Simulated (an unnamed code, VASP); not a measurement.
# BP: VASP beside the unnamed code, part 2 of 2

One calculation is typed for both programs; each brings its own data sets. How far apart do they land? The cell is taken from a series of runs on this material, whose earlier steps may have relaxed, scaled, displaced or heated it; both programs get it as it stands.

VASP 6.6.1 and the unnamed code.

So far: The starting structure; VASP: G0W0 gap, PBE.

### 3. The unnamed code: G0W0 gap, PBE

Level of this step: the unnamed code beside VASP: G0W0 on Kohn-Sham DFT, plane waves, PBE (unnamed code).

The unnamed code runs on its PAW soft_1 files.

The same cell, functional and mesh now go to the unnamed code, which takes its cutoff from its data sets.

Contents of input.yaml:

```yaml
crystal:
  lattice:
    - [3.2616510392, 0.0, 0.0]
    - [-1.6308255196, 2.7829287273, 0.0]
    - [0.0, 0.0, 23.2]
  atoms:
    - { symbol: B, position: [0.3327852014, 0.6655704028, 0.5] }
    - { symbol: P, position: [0.6672147986, 0.3344295972, 0.5] }
  periodic: [true, true, false]
kpoints:
  mp_grid: { grid: [6, 6, 1] }
hamiltonian:
  xc: pbe
  pseudopotentials: { kind: paw, paw: { folder: soft_1 } }
scf:
  occupations: { method: fixed }
gw:
  n_empty_bands: 218
  ecut_chi: 60.0
  qp_bands: [v2, c2]
  qp_kpoints: band_edges
  screening: { model: contour_deformation }
```

On the command line:

```bash
$ dft run input.yaml --threads 4 --pin off --max-ram 17510MiB --backend cpu --events-out ev --progress --plain --runs-dir out
```

Numbers of over 12 decimals in the logs are rounded to 6 here.

The program printed:

```text
Engine: dft, aarch64-unknown-linux-gnu
Pseudopotentials: kind: paw
Pseudopotential: B, paw, valence charge 3, recommended cutoff 420 eV (normal), soft_1/B.paw
Pseudopotential: P, paw, valence charge 5, recommended cutoff 420 eV (normal), soft_1/P.paw
Functional definition: PBE
  parameter kappa = 0.804
  parameter beta = 0.066725
  exchange = pbe_x(kappa = kappa, mu = beta*pi^2/3)
  correlation = pbe_c(beta = beta)
Crystal: 2 atoms, lattice volume = 210.585 Å³
Basis set: ecut = 420 eV, 4173 PW (Γ)
Bands: 8, of which v1, the nominal top of the filled ones, is band 4 counted from 1 (3 counted from 0)
Symmetry: 4 space group operations
Space group: Amm2 (ITA 38), of the structure as read, at distance tolerance 5.9e-5 Å
k-points: 13 of 36 (time reversal used)
Non-local potential: B, projectors of the file, l = 0: 2, l = 1: 2, l = 2: 1
Non-local potential: P, projectors of the file, l = 0: 2, l = 1: 2, l = 2: 1
PAW form: soft (Blöchl's): semilocal exchange-correlation on the pseudo side does not see the compensation charge
PAW one-centre angular grid: B, 110 points (default); XC on 64 Gauss nodes
PAW one-centre angular grid: P, 110 points (default); XC on 64 Gauss nodes
Initial density: superposition of atomic densities (neutral atoms: chi_scale 0, normalization atom)
Initial wavefunctions: pseudopotential atomic-orbital guess
Functional: x = pbe(κ = 0.804, μ = 0.219515), c = pbe(β = 0.066725)
SCF iter   1: F=—  HF=-912.397030 eV  |F-HF|=—  |Δ(HF+E_count)|=         —  Δρ=2.95e-2  dr2=2.20e0  ethr=3.10e-3  ⟨swp⟩=7.9  Hψ=965  notcnv=0  defer=24
preconditioner: auto → none  [insulator: Δε(μ)=0.142 eV  Ē_g=11.840 eV  n_scr=10 (ndim 8)  ℏωp=7.2 eV  f_vac=0.766  ε∞_Penn≈1.4]
SCF iter   2: F=—  HF=-911.733854 eV  |F-HF|=—  |Δ(HF+E_count)|=   6.63e-1  Δρ=1.19e-2  dr2=2.65e-1  ethr=3.10e-3  ⟨swp⟩=4.2  Hψ=362  notcnv=0  defer=25
SCF iter   3: F=—  HF=-911.671698 eV  |F-HF|=—  |Δ(HF+E_count)|=   6.22e-2  Δρ=4.79e-3  dr2=3.03e-2  ethr=3.10e-3  ⟨swp⟩=2.9  Hψ=244  notcnv=0  defer=24
SCF iter   4: F=—  HF=-911.666582 eV  |F-HF|=—  |Δ(HF+E_count)|=   5.12e-3  Δρ=1.06e-3  dr2=1.31e-3  ethr=3.79e-4  ⟨swp⟩=3.5  Hψ=211  notcnv=0  defer=26
SCF iter   5: F=—  HF=-911.666638 eV  |F-HF|=—  |Δ(HF+E_count)|=   5.55e-5  Δρ=8.17e-5  dr2=9.36e-6  ethr=1.64e-5  ⟨swp⟩=3.3  Hψ=202  notcnv=0  defer=26
SCF iter   6: F=—  HF=-911.666638 eV  |F-HF|=—  |Δ(HF+E_count)|=   1.37e-7  Δρ=2.94e-5  dr2=1.01e-6  ethr=1.17e-7  ⟨swp⟩=3.1  Hψ=191  notcnv=0  defer=26
SCF iter   7: F=-911.666638 eV  HF=-911.666638 eV  |F-HF|=4.71e-8  |Δ(HF+E_count)|=   5.21e-7  Δρ=5.33e-6  dr2=7.80e-8  ethr=1.25e-9  ⟨swp⟩=10.8  Hψ=1050  notcnv=0
SCF 1 converged in 7 iterations: F = -911.666638 eV  dr2 = 7.80e-8
  greatest PAW one-centre occupation: 0.765 electrons in one spin orbital (limit 2), on the P atom at site 1 (counted from 0), in its partial waves of l = 0
NSCF: frozen V_eff on 13 k-points
G₀W₀ screening: q 1/13
[... further progress lines ...]
NSCF: frozen V_eff on 1 k-points
SCF converged after 7 iterations
Free energy (F): -911.666638 eV
Harris-Foulkes:  -911.666638 eV  (|F-HF|=4.71e-8)
Internal energy: -911.666638 eV  (E = F + TS)
E sigma→0 (E₀):  -911.666638 eV
Fermi energy:    -5.152253 eV
--- Per-component energies (eV) ---
  E_band       = -88.944828
  E_kinetic    = 116.520134
  E_local      = -3374.826644  (includes V_loc(G=0)·N_el)
  E_nonlocal   = 40.571345
  E_hartree    = 1618.546828
  E_xc         = -104.649579
  E_vxc        = -98.055677  (∫ρ·V_xc dr)
  E_paw        = -636.335878  (= ΣΔE_a)
  E_vpaw       = -10.242779  (= ΣTr[D̂ρ^β])
  E_aug_tail   = 0.000005  (compensation charges beyond the density's cutoff)
  E_ewald      = 1428.507151
  E_smearing   = -0.000000  (= −TS)
  E_closure    = -0.000000  (closes the sum)
  Σ components = -911.666638   (vs F -911.666638, Δ=0.00e0)
--- Band table (eV; the first three rows and the last of 13) ---
  k-point 0: bands = ["-18.7166", "-9.1975", "-6.8975", "-6.7601", "-1.3538 (-1.3539°)", "-0.6324 (-0.6324°)", "-0.5365", "-0.2341"]
  k-point 1: bands = ["-18.2977", "-8.7437", "-8.5371", "-7.5802", "-1.3686 (-1.3686°)", "-0.7762 (-0.7764°)", "0.2913", "0.9423"]
  k-point 2: bands = ["-17.1076", "-11.5157", "-8.5299", "-7.4466", "-2.2379", "-1.6156", "0.7249", "1.8684"]
  k-point 12: bands = ["-16.1899", "-12.6579", "-9.9478", "-6.3796", "-3.1189", "-0.2481", "2.0489", "2.4546"]
  ° read free of the cell's end (the report's vacuum.weakly_bound_levels)
--- G₀W₀: contour deformation, 7 samples at zero and on the imaginary axis and 2 off it, 36 q-points, 218 empty bands' worth ---
  eigenvalues of the whole cell's RPA ε∞ on this k-mesh (on a slab, of 1 + 4πα/V) = 1.1059, 6.6662, 6.7696; static W/v taken at q = 0 is 0.395689
  gw.qp_kpoints: band_edges: 7 of 13 stored k-points solved, in 1 pass; an edge of the gap read off the rows below is read off those points alone
    valence top: of the k-points left out ik 6 came nearest to being solved in a further pass, in band 4 (counted from 1, as in the quasiparticle table): it holds the edge there only if its correction is more favourable than any solved in that band by at least 1.152 eV; those differ by 0.065 eV
    conduction bottom: of the k-points left out ik 8 came nearest to being solved in a further pass, in band 5 (counted from 1, as in the quasiparticle table): it holds the edge there only if its correction is more favourable than any solved in that band by at least 0.783 eV; those differ by 0.546 eV
  `?` marks the rows in doubt; gw_qp.tsv's column doubts and the gw_qp event give each row's grounds
    ik  band        ε_KS         Σx   Σc(E_QP)       V_xc       Z   E_QP_lin       E_QP  E_QP is
     0     3     -6.8975   -17.6182     2.4142   -15.0229  0.6204    -7.0831    -7.0786  root
     0     4     -6.7601   -17.6596     2.4105   -15.0699  0.6206    -6.9436    -6.9393  root
     0     5     -1.3538    -1.7520    -2.5536    -4.3336  0.7011    -1.3257    -1.3258  root
     0     6     -0.6324    -7.6510    -4.8326   -13.1114  0.6136     0.0830    -0.0047  root
     1     3     -8.5371   -18.0933     3.0675   -14.8235  0.5798    -8.7464    -8.7394  root ?
     1     4     -7.5802   -17.5929     2.6130   -14.7732  0.6110    -7.7923    -7.7869  root
     1     5     -1.3686    -7.3871    -4.6046   -12.5658  0.6171    -0.7275    -0.7945  root
     1     6     -0.7762    -1.7711    -2.5886    -4.3898  0.6995    -0.7461    -0.7462  root
     2     3     -8.5299   -17.7850     2.9912   -14.5573  0.5951    -8.7742    -8.7664  root ?
     2     4     -7.4466   -13.9412     2.3100   -11.3892  0.5559    -7.6999    -7.6886  root ?
     2     5     -2.2379    -7.6787    -4.4382   -12.6727  0.6261    -1.6221    -1.6821  root
     2     6     -1.6156    -6.8071    -4.5992   -11.7265  0.5544    -1.2803    -1.2954  root ?
     3     3     -8.8991   -17.8908     3.1450   -14.4969  0.5935    -9.1574    -9.1481  root ?
     3     4     -6.1158   -13.6104     1.3928   -11.9911  0.6042    -6.3496    -6.3423  root
     3     5     -3.6472    -7.1527    -3.4277   -10.9035  0.6247    -3.3081    -3.3241  root
     3     6     -2.5787    -7.7147    -4.3503   -12.6070  0.6302    -1.9793    -2.0367  root
     7     3     -8.3547   -17.8053     2.9664   -14.6036  0.5971    -8.5988    -8.5901  root ?
     7     4     -7.4885   -13.9661     2.3347   -11.3868  0.5567    -7.7440    -7.7330  root ?
     7     5     -1.9807    -7.6684    -4.4712   -12.7016  0.6266    -1.3566    -1.4186  root
     7     6     -1.6895    -6.7470    -4.5640   -11.6303  0.5508    -1.3549    -1.3702  root ?
     9     3    -11.3180   -17.4354     4.0678   -13.1609  0.5119   -11.5336   -11.5248  root ?
     9     4     -5.1523   -13.6946     0.8161   -12.6972  0.6206    -5.3378    -5.3336  root
     9     5     -4.2446    -7.4025    -3.2138   -10.9552  0.6229    -3.8886    -3.9058  root
     9     6      1.2431    -3.3596    -4.1242    -7.6879  0.6856     1.4519     1.4473  root
    11     3     -8.7107   -17.9074     3.1161   -14.5434  0.5947    -8.9678    -8.9586  root ?
    11     4     -6.2050   -13.6801     1.4664   -11.9823  0.6025    -6.4444    -6.4365  root
    11     5     -3.6818    -7.0551    -3.4452   -10.8241  0.6250    -3.3421    -3.3579  root
    11     6     -2.2959    -7.7045    -4.3906   -12.6436  0.6252    -1.6932    -1.7474  root
```

The job ended after 91 s (4 threads of Arm Neoverse N1, shared host; peak memory 1.4 GiB).

In the SCF lines HF is the Harris–Foulkes energy and dr2 the Hartree energy of the density residual, in eV; the loop may stop once dr2 is under the threshold and the program's other checks hold. Hψ counts applications of the Hamiltonian.

### 4. Side by side

Known differences besides the potentials themselves: fixed occupations in the unnamed code, narrow Gaussian smearing in VASP; the unnamed code cuts the interaction across the vacuum, VASP repeats the sheet without a dipole correction; the cutoff is 420 eV in the unnamed code and 340 eV in VASP; VASP leaves aspherical gradient terms in its spheres out (LASPH is not set), the unnamed code keeps them; the unnamed code integrates over frequency by contour deformation, VASP on a grid of NOMEGA points; the unnamed code's G0W0 levels solve the quasiparticle equation, VASP's are linearised. Total energies have different zeros and are not compared.

Compared:

```csv
quantity,unnamed code,VASP,difference
G0W0 gap on the mesh (eV),1.43,1.83,-0.40
Kohn-Sham gap under it (eV),0.91,0.91,-0.01
```

Where the cell holds vacuum, a pressure given here is an average over it and none of the material.

### 5. Outcome

```
difference in G0W0 gap on the mesh (G0W0 gap, PBE) : -0.40 eV
```

What this shows: The difference in G0W0 gap on the mesh is -0.40 eV (G0W0 gap, PBE). What causes the difference of the G0W0 gap, PBE pair stays open here. How closely two codes agree says nothing of how well the functional describes the real material.

[Lines on the potential files, build, host, timing and source positions are cut from VASP's logs without a mark.]

[Logs are printed without paths, hosts, clocks, repeated set-up lines and the standing remarks that a program may print on its own settings, such as how far it seeks lower states.]

[Hosts, paths, dates, database ids (printed as entryN), source tags and the programs' standing remarks are cut or masked in the printed files.]

[VASP runs that did not converge can be left out without a line of their own.]
